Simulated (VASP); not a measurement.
# A VASP study of La2O3 (PBE + D3(BJ)): structure first, properties next, part 3 of 5

What structure and properties does PBE + D3(BJ) give La2O3, and how near are they to the measured ones? The start is a computed cell from the Materials Project.

VASP 6.6.1; PBE with D3(BJ); plane waves and PAW (La, O).

So far, gap on the k-mesh (eV): step 2 (full relaxation (PBE + D3(BJ))) 3.90; step 3 (density, ELF and potential (PBE + D3(BJ))) 3.90. The relaxed cell has a = 3.919, c = 6.099 Å (conventional setting).

### 4. Band structure (PBE + D3(BJ))

The mesh alone shows little of the dispersion and can miss band extrema, so KPOINTS_OPT adds a path through the symmetry points after the self-consistent cycle.

Contents of INCAR:

```
SYSTEM = La2O3
PREC = Accurate
ENCUT = 520
EDIFF = 1E-06
NELM = 100
ISMEAR = 0
SIGMA = 0.05
LREAL = .FALSE.
ALGO = Normal
GGA = PE
IVDW = 12
NBANDS = 35
LASPH = .TRUE.
LORBIT = 11
LWAVE = .FALSE.
LCHARG = .FALSE.
KPAR = 4
```

Contents of POSCAR:

```
La2O3
1.0
    3.9189284671      0.0000000000      0.0000000000
   -1.9594642336      3.3938916082      0.0000000000
    0.0000000000      0.0000000000      6.0994559889
La O
2 3
Direct
    0.6666666700      0.3333333300      0.7541538505
    0.3333333300      0.6666666700      0.2458461495
    0.6666666700      0.3333333300      0.3540896944
    0.3333333300      0.6666666700      0.6459103056
    0.0000000000      0.0000000000      0.0000000000
```

Contents of KPOINTS:

```
Automatic mesh
0
Gamma
8 8 5
0 0 0
```

Contents of KPOINTS_OPT:

```
Line mode
16
Line-mode
Reciprocal
  0.00000000   0.00000000   0.00000000 GAMMA
  0.50000000   0.00000000   0.00000000 M

  0.50000000   0.00000000   0.00000000 M
  0.33333333   0.33333333   0.00000000 K

  0.33333333   0.33333333   0.00000000 K
  0.00000000   0.00000000   0.00000000 GAMMA

  0.00000000   0.00000000   0.00000000 GAMMA
  0.00000000   0.00000000   0.50000000 A

  0.00000000   0.00000000   0.50000000 A
  0.50000000   0.00000000   0.50000000 L

  0.50000000   0.00000000   0.50000000 L
  0.33333333   0.33333333   0.50000000 H

  0.33333333   0.33333333   0.50000000 H
  0.00000000   0.00000000   0.50000000 A

  0.50000000   0.00000000   0.50000000 L
  0.50000000   0.00000000   0.00000000 M

  0.33333333   0.33333333   0.00000000 K
  0.33333333   0.33333333   0.50000000 H
```

Potentials, in the order of the species: La and O (PBE family, release 64).

Started as:

```console
> mpirun -np 4 vasp_std
```

The log of the run:

```text
[... set-up lines as in an earlier step ...]
 entering main loop
       N       E                     dE             d eps       ncg     rms          rms(c)
DAV:   1     0.455203133509E+03    0.45520E+03   -0.14983E+04  3136   0.175E+03
DAV:   2     0.722528488306E+02   -0.38295E+03   -0.32147E+03  3126   0.304E+02
DAV:   3    -0.381885189256E+02   -0.11044E+03   -0.10167E+03  3939   0.171E+02
DAV:   4    -0.469849279658E+02   -0.87964E+01   -0.87497E+01  4484   0.574E+01
DAV:   5    -0.475171669903E+02   -0.53224E+00   -0.53162E+00  5284   0.127E+01    0.149E+01
DAV:   6    -0.419389754707E+02    0.55782E+01   -0.44039E+01  4656   0.298E+01    0.749E+00
DAV:   7    -0.417974926814E+02    0.14148E+00   -0.39823E+00  5042   0.152E+01    0.356E+00
DAV:   8    -0.418096530025E+02   -0.12160E-01   -0.48640E-01  4864   0.454E+00    0.990E-01
DAV:   9    -0.418049778274E+02    0.46752E-02   -0.94476E-02  5248   0.190E+00    0.269E-01
DAV:  10    -0.418068702074E+02   -0.18924E-02   -0.10265E-02  4712   0.548E-01    0.134E-01
DAV:  11    -0.418080947131E+02   -0.12245E-02   -0.24593E-03  4632   0.295E-01    0.573E-02
DAV:  12    -0.418081548368E+02   -0.60124E-04   -0.59830E-04  4608   0.148E-01    0.256E-02
DAV:  13    -0.418081908748E+02   -0.36038E-04   -0.33443E-04  4800   0.950E-02    0.254E-02
DAV:  14    -0.418081860073E+02    0.48675E-05   -0.11660E-04  4760   0.644E-02    0.501E-03
DAV:  15    -0.418081862247E+02   -0.21743E-06   -0.15139E-05  4600   0.243E-02    0.421E-03
DAV:  16    -0.418081858695E+02    0.35526E-06   -0.16879E-06  2640   0.103E-02
   1 F= -.43112232E+02 E0= -.43112232E+02  d E =-.102522E-10
 Start KPOINTS_OPT (optional k-point list driver)
k-point batch [1-40\144]
       N       E                     dE             ncg
DAV:   1     0.119660157485E+05   -0.27651E+05     3184
DAV:   2    -0.223324192885E+04   -0.14199E+05     3239
DAV:   3    -0.574775675345E+04   -0.35145E+04     3996
DAV:   4    -0.604538449230E+04   -0.29763E+03     4509
DAV:   5    -0.606506034799E+04   -0.19676E+02     5413
DAV:   6    -0.606610295741E+04   -0.10426E+01     4999
DAV:   7    -0.606618291400E+04   -0.79957E-01     5376
DAV:   8    -0.606618740229E+04   -0.44883E-02     4901
DAV:   9    -0.606618771865E+04   -0.31636E-03     5352
DAV:  10    -0.606618773657E+04   -0.17918E-04     4325
DAV:  11    -0.606618773744E+04   -0.86842E-06     3520
[...]
k-point batch [121-144\144]
       N       E                     dE             ncg
DAV:   1     0.226537523272E+05   -0.25971E+05     1808
DAV:   2     0.140989899263E+05   -0.85548E+04     1968
DAV:   3     0.118737535677E+05   -0.22252E+04     2345
DAV:   4     0.116552270119E+05   -0.21853E+03     2622
DAV:   5     0.116404380542E+05   -0.14789E+02     3232
DAV:   6     0.116397535768E+05   -0.68448E+00     2989
DAV:   7     0.116397018122E+05   -0.51765E-01     3224
DAV:   8     0.116396990516E+05   -0.27606E-02     2960
DAV:   9     0.116396988922E+05   -0.15938E-03     3192
DAV:  10     0.116396988836E+05   -0.86630E-05     2552
DAV:  11     0.116396988832E+05   -0.39488E-06     1856
```

The job ended after 1.8 min (4 MPI ranks of AMD EPYC 7R43, shared host; peak memory 1.2 GiB; 7.1 min of CPU time).

Parts of OUTCAR (step 4):

```text
The static configuration has the point symmetry D_3d.

 Found     40 irreducible k-points:

   k-points           NKPTS =     40   k-points in BZ     NKDIM =     40   number of bands    NBANDS=     35

   NELECT =      40.0000    total number of electrons

 E-fermi :   6.2448

 k-point     1 :       0.0000    0.0000    0.0000
  band No.  band energies     occupation
    ...
     16       3.9629      2.00000
     17       4.3834      2.00000
     18       5.6667      2.00000
     19       5.6667      2.00000
     20       5.9367      2.00000
     21      10.4040      0.00000
     22      10.6731      0.00000
     23      10.6731      0.00000
     24      11.2760      0.00000
     25      11.4728      0.00000
    ...

 k-point     2 :       0.1250   -0.0000    0.0000
  band No.  band energies     occupation
    ...
     16       4.0251      2.00000
     17       4.7826      2.00000
     18       5.4474      2.00000
     19       5.6559      2.00000
     20       5.8790      2.00000
     21      10.5058      0.00000
     22      10.6887      0.00000
     23      10.7860      0.00000
     24      11.3059      0.00000
     25      11.4191      0.00000
    ...

 Edisp (eV)   -1.30405

  Total      -0.00204    -0.00204    -0.02416     0.00000    -0.00000    -0.00000
  in kB      -0.04030    -0.04030    -0.47707     0.00000    -0.00000    -0.00000
  external pressure =       -0.19 kB  Pullay stress =        0.00 kB

 POSITION                                       TOTAL-FORCE (eV/Angst)
 -----------------------------------------------------------------------------------
      1.95946      1.13130      4.59993        -0.000000      0.000000      0.008028
     -0.00000      2.26259      1.49953         0.000000     -0.000000     -0.008028
      1.95946      1.13130      2.15975        -0.000000      0.000000     -0.007649
     -0.00000      2.26259      3.93970         0.000000      0.000000      0.007649
      0.00000      0.00000      0.00000        -0.000000      0.000000      0.000000
 -----------------------------------------------------------------------------------
    total drift:                                0.000000      0.000000      0.000000

  FREE ENERGIE OF THE ION-ELECTRON SYSTEM (eV)
  ---------------------------------------------------
  free  energy   TOTEN  =       -43.1122319829 eV

  energy  without entropy=      -43.1122319829  energy(sigma->0) =      -43.11223198

 total charge
# of ion       s       p       d       f       tot
--------------------------------------------------
    1        2.020   5.698   0.652   0.247   8.617
    2        2.020   5.698   0.652   0.247   8.617
    3        1.571   3.468   0.000   0.000   5.038
    4        1.571   3.468   0.000   0.000   5.038
    5        1.557   3.384   0.000   0.000   4.941
--------------------------------------------------
tot          8.737  21.716   1.303   0.495  32.252

[... 7 parts as in an earlier step ...]

[... 5 further parts left out ...]
```

Spin-orbit coupling is off here; with elements this heavy it splits and shifts levels by tenths of an eV or more.

Numbers from this step:

| Item | Value |
| --- | --- |
| bands | 35 |
| Fermi energy | 6.245 eV |
| pressure | -0.01859 GPa |
| least gap on mesh and path | 3.871 eV |
| least direct gap on mesh and path | 3.977 eV |
| valence top at k | 0.2444, 0.2444, 0.5 |
| least direct gap at k | 0.3333, 0.3333, 0 |

Electronic bands along the path, in eV, zero at the valence-band top; v1 is the highest filled band, c1 the lowest empty one:

| point | v4 | v3 | v2 | v1 | c1 | c2 | c3 | c4 |
| --- | --- | --- | --- | --- | --- | --- | --- | --- |
| Γ | -1.67 | -0.39 | -0.39 | -0.12 | 4.35 | 4.62 | 4.62 | 5.22 |
| 0.47 of the way | -0.98 | -0.90 | -0.39 | -0.23 | 4.27 | 4.70 | 4.94 | 5.31 |
| M | -0.73 | -0.65 | -0.41 | -0.30 | 3.87 | 4.75 | 5.21 | 5.24 |
| 0.53 of the way | -0.81 | -0.69 | -0.50 | -0.29 | 3.93 | 4.66 | 5.01 | 5.12 |
| K | -0.83 | -0.83 | -0.81 | -0.09 | 3.88 | 4.77 | 4.77 | 5.03 |
| 0.53 of the way | -0.91 | -0.80 | -0.57 | -0.17 | 4.25 | 4.61 | 5.02 | 5.24 |
| Γ | -1.67 | -0.39 | -0.39 | -0.12 | 4.35 | 4.62 | 4.62 | 5.22 |
| 0.47 of the way | -1.33 | -0.39 | -0.35 | -0.35 | 4.47 | 4.68 | 4.68 | 5.24 |
| A | -1.00 | -0.80 | -0.29 | -0.29 | 4.73 | 4.75 | 4.75 | 5.00 |
| 0.47 of the way | -1.35 | -0.53 | -0.33 | -0.12 | 4.47 | 4.88 | 4.92 | 5.11 |
| L | -0.94 | -0.72 | -0.36 | 0.00 | 4.43 | 4.66 | 5.10 | 5.24 |
| 0.47 of the way | -0.89 | -0.61 | -0.18 | -0.06 | 4.49 | 4.55 | 5.07 | 5.16 |
| H | -0.57 | -0.28 | -0.28 | -0.22 | 4.28 | 4.87 | 4.96 | 4.96 |
| 0.53 of the way | -1.16 | -0.57 | -0.28 | -0.11 | 4.53 | 4.74 | 4.98 | 5.14 |
| A | -1.00 | -0.80 | -0.29 | -0.29 | 4.73 | 4.75 | 4.75 | 5.00 |
| jump to L | -0.94 | -0.72 | -0.36 | 0.00 | 4.43 | 4.66 | 5.10 | 5.24 |
| 0.47 of the way | -0.89 | -0.57 | -0.38 | -0.18 | 4.14 | 4.75 | 5.14 | 5.26 |
| M | -0.73 | -0.65 | -0.41 | -0.30 | 3.87 | 4.75 | 5.21 | 5.24 |
| jump to K | -0.83 | -0.83 | -0.81 | -0.09 | 3.88 | 4.77 | 4.77 | 5.03 |
| 0.47 of the way | -0.71 | -0.52 | -0.52 | -0.14 | 4.03 | 4.88 | 4.88 | 4.99 |
| H | -0.57 | -0.28 | -0.28 | -0.22 | 4.28 | 4.87 | 4.96 | 4.96 |

Of the projections kept (La, O), the largest for each band there; the rest of the weight can lie on other orbitals:

| point | v4 | v3 | v2 | v1 | c1 | c2 | c3 | c4 |
| --- | --- | --- | --- | --- | --- | --- | --- | --- |
| Γ | O 0.86 | O 0.87 | O 0.87 | O 0.90 | La 0.95 | La 1.00 | La 1.00 | La 0.89 |
| M | O 0.84 | O 0.81 | O 0.83 | O 0.87 | La 0.84 | La 0.98 | La 1.00 | La 0.94 |
| K | O 0.83 | O 0.83 | O 0.86 | O 0.83 | La 0.83 | La 0.94 | La 0.94 | La 1.00 |
| Γ | O 0.86 | O 0.87 | O 0.87 | O 0.90 | La 0.95 | La 1.00 | La 1.00 | La 0.89 |
| A | O 0.90 | O 0.89 | O 0.87 | O 0.87 | La 0.96 | La 0.99 | La 0.99 | La 0.98 |
| L | O 0.84 | O 0.86 | O 0.83 | O 0.90 | La 0.91 | La 0.88 | La 1.00 | La 0.99 |

The path lowers the gap by 0.03 eV against the mesh alone, so a band edge lies off the mesh.

### 5. Total and projected DOS (PBE + D3(BJ))

Here the states are counted by energy and projected on the atoms. The mesh is finer than in the run before.

INCAR, as its differences from that of step 4:

```diff
@@ -5,3 +5,3 @@
 NELM = 100
-ISMEAR = 0
+ISMEAR = -5
 SIGMA = 0.05
@@ -17 +17,2 @@
 KPAR = 4
+NEDOS = 2001
```

POSCAR is that of step 4.

Contents of KPOINTS:

```
Automatic mesh
0
Gamma
12 12 7
0 0 0
```

Started as:

```console
> mpirun -np 4 vasp_std
```

The log of the run:

```text
[... set-up lines as in an earlier step ...]
 entering main loop
       N       E                     dE             d eps       ncg     rms          rms(c)
DAV:   1     0.451157725584E+03    0.45116E+03   -0.15044E+04  8827   0.176E+03
DAV:   2     0.698532043450E+02   -0.38130E+03   -0.32101E+03  8710   0.302E+02
DAV:   3    -0.389209115021E+02   -0.10877E+03   -0.10222E+03 10930   0.171E+02
DAV:   4    -0.470065295889E+02   -0.80856E+01   -0.80466E+01 12480   0.554E+01
DAV:   5    -0.475159432910E+02   -0.50941E+00   -0.50879E+00 14824   0.124E+01    0.149E+01
DAV:   6    -0.419346083205E+02    0.55813E+01   -0.44077E+01 12960   0.298E+01    0.750E+00
DAV:   7    -0.417969082348E+02    0.13770E+00   -0.40021E+00 14113   0.153E+01    0.356E+00
DAV:   8    -0.418107308298E+02   -0.13823E-01   -0.50152E-01 13584   0.461E+00    0.988E-01
DAV:   9    -0.418049489443E+02    0.57819E-02   -0.10091E-01 14632   0.199E+00    0.256E-01
DAV:  10    -0.418068554217E+02   -0.19065E-02   -0.95099E-03 13064   0.533E-01    0.125E-01
DAV:  11    -0.418080542685E+02   -0.11988E-02   -0.20649E-03 13029   0.263E-01    0.399E-02
DAV:  12    -0.418081252687E+02   -0.71000E-04   -0.34341E-04 13080   0.116E-01    0.207E-02
DAV:  13    -0.418081600456E+02   -0.34777E-04   -0.22216E-04 12725   0.756E-02    0.221E-02
DAV:  14    -0.418081551921E+02    0.48535E-05   -0.76058E-05 13240   0.532E-02    0.443E-03
DAV:  15    -0.418081558238E+02   -0.63173E-06   -0.98572E-06 11909   0.198E-02
   1 F= -.43112202E+02 E0= -.43112202E+02  d E =0.000000E+00
```

The job ended after 86 s (4 MPI ranks; peak memory 1.6 GiB; 5.7 min of CPU time).

OUTCAR, selected parts (step 5):

```text
   k-points           NKPTS =    112   k-points in BZ     NKDIM =    112   number of bands    NBANDS=     35

   NELECT =      40.0000    total number of electrons

 E-fermi :   6.0595

 k-point     1 :       0.0000    0.0000    0.0000
  band No.  band energies     occupation
    ...
     16       3.9635      2.00000
     17       4.3837      2.00000
     18       5.6669      2.00000
     19       5.6669      2.00000
     20       5.9373      2.00000
     21      10.4040      0.00000
     22      10.6730      0.00000
     23      10.6730      0.00000
     24      11.2760      0.00000
     25      11.4727      0.00000
    ...

 Edisp (eV)   -1.30405

  Total      -0.00833    -0.00833    -0.03238     0.00000    -0.00000     0.00000
  in kB      -0.16455    -0.16455    -0.63946     0.00000    -0.00000     0.00000
  external pressure =       -0.32 kB  Pullay stress =        0.00 kB

 POSITION                                       TOTAL-FORCE (eV/Angst)
 -----------------------------------------------------------------------------------
      1.95946      1.13130      4.59993         0.000000     -0.000000      0.007456
     -0.00000      2.26259      1.49953         0.000000      0.000000     -0.007456
      1.95946      1.13130      2.15975        -0.000000      0.000000     -0.007685
     -0.00000      2.26259      3.93970        -0.000000      0.000000      0.007685
      0.00000      0.00000      0.00000         0.000000      0.000000      0.000000
 -----------------------------------------------------------------------------------
    total drift:                                0.000000      0.000000      0.000000

  FREE ENERGIE OF THE ION-ELECTRON SYSTEM (eV)
  ---------------------------------------------------
  free  energy   TOTEN  =       -43.1122019372 eV

  energy  without entropy=      -43.1122019372  energy(sigma->0) =      -43.11220194

[... 6 parts as in an earlier step ...]

[... 10 further parts left out ...]
```

Numbers from this step:

* electronic steps: 15
* irreducible k points: 112
* Fermi energy: 6.059 eV
* pressure: -0.03229 GPa
* valence top at k: 0.25, 0.25, 0.4286
* gap on the k-mesh: 3.884 eV
* least direct gap on the k-mesh: 3.976 eV

The density of states has structure finer than the step of the table below, so its rows give means over 1 eV, whole bins alone (the curve runs from -12.0 to 5.38 eV). Peaks (eV: height): total -11.5: 5.50, -2.0: 9.79, -0.3: 10.9, 4.7: 9.92; O p -2.5: 3.79, -2.0: 5.04, -1.2: 4.12, -0.3: 6.78; La d -2.5: 0.847, -2.0: 1.13, 4.4: 0.923, 4.7: 1.76; La p -11.5: 3.79, -0.3: 0.461.

States under -12.0 eV and over 5.4 eV are left out. Density of states against energy, zero at the valence-band top; means over each step; values in states/eV/cell:

| energy (eV) | total | O p | La f | La d | La p | O s |
| --- | --- | --- | --- | --- | --- | --- |
| -11 | 0.500 | 0.00125 | 0.00100 | 0.00303 | 0.341 | 0.130 |
| -10 | 0 | 0 | 0 | 0 | 0 | 0 |
| -9 | 0 | 0 | 0 | 0 | 0 | 0 |
| -8 | 0 | 0 | 0 | 0 | 0 | 0 |
| -7 | 0 | 0 | 0 | 0 | 0 | 0 |
| -6 | 0 | 0 | 0 | 0 | 0 | 0 |
| -5 | 0 | 0 | 0 | 0 | 0 | 0 |
| -4 | 0 | 0 | 0 | 0 | 0 | 0 |
| -3 | 0.825 | 0.390 | 0.00821 | 0.0840 | 0.0129 | 9.9e-4 |
| -2 | 6.93 | 3.58 | 0.111 | 0.721 | 0.201 | 0.00811 |
| -1 | 5.93 | 3.45 | 0.177 | 0.325 | 0.207 | 0.00947 |
| 0 | 4.30 | 2.71 | 0.170 | 0.0781 | 0.178 | 0.00229 |
| 1 | 0 | 0 | 0 | 0 | 0 | 0 |
| 2 | 0 | 0 | 0 | 0 | 0 | 0 |
| 3 | 0 | 0 | 0 | 0 | 0 | 0 |
| 4 | 1.79 | 0.138 | 0.606 | 0.415 | 0.0101 | 0.00269 |

The gap on this mesh is 3.88 eV. In the top eV of the valence band the largest shares in the PAW spheres are O p 61 %. The rest lies in smaller channels or between the spheres.

(Part 3 of 5 ends here.)

[Lines on the potential files, build, host, timing and source positions are cut from VASP's logs without a mark.]

[Logs are printed without paths, hosts, clocks, repeated set-up lines and the standing remarks that a program may print on its own settings, such as how far it seeks lower states.]

[Hosts, paths, dates, database ids (printed as entryN), source tags and the programs' standing remarks are cut or masked in the printed files.]

[A measured line is paired with the nearest computed mode of its activity, which favours agreement.]

[In band tables of VASP the shares of atoms and orbitals are scaled to a sum of 1 inside the atoms' spheres.]
